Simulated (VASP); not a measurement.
Method: PBE GGA, VASP's PBE PAW potentials (set 64) (plane waves; VASP 6.6.1).

VASP input:

**KPOINTS**
```
K-points
0
gamma
 10 10 10
```

File POSCAR:
```
Eu
2.2276440
 -0.9999999835   0.9949999836   0.9949999836
  0.9999999835  -0.9949999836   0.9949999836
  0.9999999835   0.9949999836  -0.9949999836
Eu
1
direct
  0.0000000000   0.0000000000   0.0000000000
```

**INCAR**
```
! general
SYSTEM  = Eu
PREC    = Accurate
ENCUT   = 480
LREAL   = .FALSE.
LASPH   = .TRUE.   ! aspherical one-centre terms

! electronic loop
EDIFF   = 1E-7   ! SCF stop (eV)
NELM    = 100   ! most electronic steps
ALGO    = Normal   ! blocked Davidson
LMAXMIX = 6   ! l cut-off of mixed one-centre charges

! smearing
ISMEAR  = 1   ! Methfessel-Paxton
SIGMA   = 0.1   ! width (eV)

! functional
GGA     = PE   ! PBE

! ions
ISIF    = 2

! output
LWAVE   = .FALSE.
LCHARG  = .FALSE.
```

POTCAR, in this order: Eu_2 (PBE.64 set). Program: vasp_std.

The resulting files:

File OUTCAR:
```
 ion  position               nearest neighbor table
   1  0.000  0.000  0.000-
  LATTYP: Found a body centered tetragonal cell.
 ALAT       =     4.4330114868
 C/A-ratio  =     1.0050251256
 Subroutine PRICEL returns:
 Original cell was already a primitive cell.
 Subroutine GETGRP returns: Found 16 space group operations
The static configuration has the point symmetry D_4h.
The dynamic configuration has the point symmetry D_4h.
 Subroutine INISYM returns: Found 16 space group operations
 Subroutine IBZKPT returns following result:
 Found    102 irreducible k-points:

 Following reciprocal coordinates:
            Coordinates               Weight
  0.000000  0.000000  0.000000      1.000000
  0.100000  0.000000  0.000000      4.000000
  0.200000  0.000000  0.000000      4.000000
  0.300000  0.000000  0.000000      4.000000
  0.400000  0.000000  0.000000      4.000000
  0.500000  0.000000  0.000000      2.000000
  0.000000  0.100000 -0.000000      8.000000
  0.100000  0.100000 -0.000000     16.000000
  0.200000  0.100000 -0.000000     16.000000
  0.300000  0.100000 -0.000000     16.000000
  0.400000  0.100000  0.000000     16.000000
  0.000000  0.200000 -0.000000      8.000000
  0.100000  0.200000 -0.000000     16.000000
  0.200000  0.200000 -0.000000     16.000000
  0.300000  0.200000  0.000000     16.000000
  0.400000  0.200000  0.000000      8.000000
 -0.100000  0.200000 -0.000000      8.000000
  0.000000  0.300000  0.000000      8.000000
  0.100000  0.300000  0.000000     16.000000
  0.200000  0.300000  0.000000     16.000000
  0.300000  0.300000  0.000000     16.000000
 -0.200000  0.300000  0.000000     16.000000
  0.000000  0.400000 -0.000000      8.000000
  0.100000  0.400000 -0.000000     16.000000
...
```

OSZICAR:
```
       N       E                     dE             d eps       ncg     rms          rms(c)
DAV:   1     0.891144425840E+01    0.89114E+01   -0.37453E+03  1672   0.778E+02
DAV:   2    -0.170229104844E+01   -0.10614E+02   -0.10457E+02  2416   0.109E+02
DAV:   3    -0.183724446482E+01   -0.13495E+00   -0.13309E+00  2096   0.901E+00
DAV:   4    -0.183946875107E+01   -0.22243E-02   -0.22115E-02  2800   0.153E+00
DAV:   5    -0.183947098965E+01   -0.22386E-05   -0.22384E-05  2080   0.399E-02    0.691E+00
DAV:   6    -0.185251813267E+01   -0.13047E-01   -0.15299E-03  2544   0.438E-01    0.412E+00
DAV:   7    -0.186000079071E+01   -0.74827E-02   -0.36821E-03  2392   0.640E-01    0.567E-02
DAV:   8    -0.186002166089E+01   -0.20870E-04   -0.11662E-04  2704   0.902E-02    0.182E-02
DAV:   9    -0.186002711251E+01   -0.54516E-05   -0.81058E-06  2648   0.243E-02    0.579E-03
DAV:  10    -0.186002691922E+01    0.19329E-06   -0.13579E-06  2448   0.911E-03    0.158E-03
DAV:  11    -0.186002699984E+01   -0.80624E-07   -0.26600E-08  1424   0.146E-03
   1 F= -.18600270E+01 E0= -.18600336E+01  d E =0.197847E-04
```

### OUTCAR
```
------------------------ aborting loop because EDIFF is reached ----------------------------------------
  FORCE on cell =-STRESS in cart. coord.  units (eV):
  Direction    XX          YY          ZZ          XY          YZ          ZX
  --------------------------------------------------------------------------------------
  Total        0.0289772      0.0417747      0.0417747      0.0000000      0.0000000      0.0000000
  in kB        1.0605298      1.5289039      1.5289039      0.0000000      0.0000000      0.0000000
  external PRESSURE =       1.3727792 kB  Pullay stress =       0.0000000 kB
  volume of cell :       43.78
      direct lattice vectors                 reciprocal lattice vectors
    -2.227643963  2.216505743  2.216505743     0.000000000  0.225580286  0.225580286
     2.227643963 -2.216505743  2.216505743     0.224452385  0.000000000  0.225580286
     2.227643963  2.216505743 -2.216505743     0.224452385  0.225580286  0.000000000
 POSITION                                       TOTAL-FORCE (eV/Angst)
 -----------------------------------------------------------------------------------
      0.00000      0.00000      0.00000         0.000000      0.000000     -0.000000
 -----------------------------------------------------------------------------------
    total drift:                                0.000000      0.000000      0.000000
  FREE ENERGIE OF THE ION-ELECTRON SYSTEM (eV)
  ---------------------------------------------------
  free  energy   TOTEN  =        -1.8600269998 eV

  energy  without entropy=       -1.8600467846  energy(sigma->0) =       -1.86003359
```
(Selected blocks of OUTCAR.)

OUTCAR:
```
 val. band max:        1.7615651893   @ k =   0.5000  -0.3000   0.3000

 cond. band min:       1.7774638406   @ k =   0.2000   0.2000   0.2000


 Fermi energy:         1.7681106548

 k-point     1 :       0.0000    0.0000    0.0000
  band No.  band energies     occupation
      1     -16.8413      2.00000
      2     -16.8411      2.00000
      3     -16.8411      2.00000
      4      -2.0579      2.00000
      5       4.3034      0.00000
      6       4.3034      0.00000
      7       4.3405      0.00000
      8       5.9988      0.00000

 k-point     2 :       0.1000    0.0000    0.0000
  band No.  band energies     occupation
      1     -16.8873      2.00000
      2     -16.8558      2.00000
      3     -16.8414      2.00000
      4      -1.8294      2.00000
      5       4.1128      0.00000
      6       4.2150      0.00000
      7       4.5333      0.00000
      8       5.7814      0.00000

 k-point     3 :       0.2000    0.0000    0.0000
  band No.  band energies     occupation
      1     -17.0053      2.00000
      2     -16.8935      2.00000
      3     -16.8423      2.00000
      4      -1.1969      2.00000
      5       3.6868     -0.00000
      6       3.6985     -0.00000
      7       5.2071      0.00000
      8       5.6639      0.00000

 k-point     4 :       0.3000    0.0000    0.0000
  band No.  band energies     occupation
      1     -17.1458      2.00000
      2     -16.9394      2.00000
      3     -16.8434      2.00000
      4      -0.3368      2.00000
      5       3.1066     -0.00000
      6       3.2559     -0.00000
      7       5.8841      0.00000
      8       6.2014      0.00000

 k-point     5 :       0.4000    0.0000    0.0000
  band No.  band energies     occupation
      1     -17.2554      2.00000
      2     -16.9761      2.00000
      3     -16.8443      2.00000
      4       0.3900      2.00000
      5       2.9007     -0.00000
      6       2.9581     -0.00000
      7       6.0168      0.00000
...
```

The 4f electrons are frozen in the core of the lanthanide potential, so 4f levels, which can set the real gap, and their magnetism are missing.

The compound is Eu in the bcc structure. This cell was strained or had an atom moved on purpose.
